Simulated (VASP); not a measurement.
VASP runs on PtSe share one base input (PBE GGA, plane waves, VASP's PBE PAW potentials (set 64)) and change the settings named in each case.

File KPOINTS:
```
Automatic mesh
0
Gamma
5 5 1
0 0 0
```

INCAR:
```
! general
SYSTEM  = PtSe
PREC    = Accurate
ENCUT   = 300
LREAL   = F
LASPH   = T

! electronic loop
EDIFF   = 1E-6
NELM    = 100
ALGO    = Normal
LMAXMIX = 6

! smearing
ISMEAR  = 0
SIGMA   = 0.136

! functional
GGA     = PE

! ions
ISIF    = 2

! output
LWAVE   = F
LCHARG  = F
```

**POSCAR**
```
PtSe
4.397640
  1.0000000000   0.0000000000   0.0000000000
 -0.5000000000   0.8660254136   0.0000000000
  0.0000000000   0.0000000000   3.1835257092
Pt Se
1 1
Direct
  0.6666670000   0.3333330000   0.5000000000
  0.3333330000   0.6666670000   0.5000000000
```

POTCAR, in this order: Pt Se (PBE.64 set). Program: vasp_std.

| change | E(σ→0) (eV/atom) | −TS (eV) |
|---|---|---|
| base run | -4.1828 | -0.0639 |
| GGA = PS | -4.5284 | ? |
| GGA_COMPAT = .FALSE., LNONCOLLINEAR = .TRUE., LSORBIT = .TRUE., MAGMOM = 0.0 0.0 0.0 0.0 0.0 0.0, program vasp_ncl | -4.4064 | ? |
| KPOINTS 1×1×1 Γ-centred mesh | -2.2551 | -0.1214 |

Problem. Some entries are withheld; supply them.

Solution. 
- GGA = PS, −TS (eV): -0.0620
- GGA_COMPAT = .FALSE., LNONCOLLINEAR = .TRUE., LSORBIT = .TRUE., MAGMOM = 0.0 0.0 0.0 0.0 0.0 0.0, program vasp_ncl, −TS (eV): -0.0439

Energies of different potentials or functionals have different zeros.  The cell holds a wide vacuum, so values per volume refer to the whole cell. Unless said otherwise, spin-orbit coupling is left out, though it shifts the bands of the heavy elements here.

Left out are runs that ran out of time, are held back, or changed the cell or the kind of run, fixed moments of cells without a moment, rows past the twelfth, gaps on odd meshes, pressures of charged cells and columns that move by less than the noise.

The cell is a hypothetical flat sheet of PtSe with vacuum, run as a non-magnetic metal. Its −TS comes from the smearing and depends on the few k-points near the Fermi level. No mesh denser than 5×5×1 was run, so the shifts in −TS hold for this mesh only.
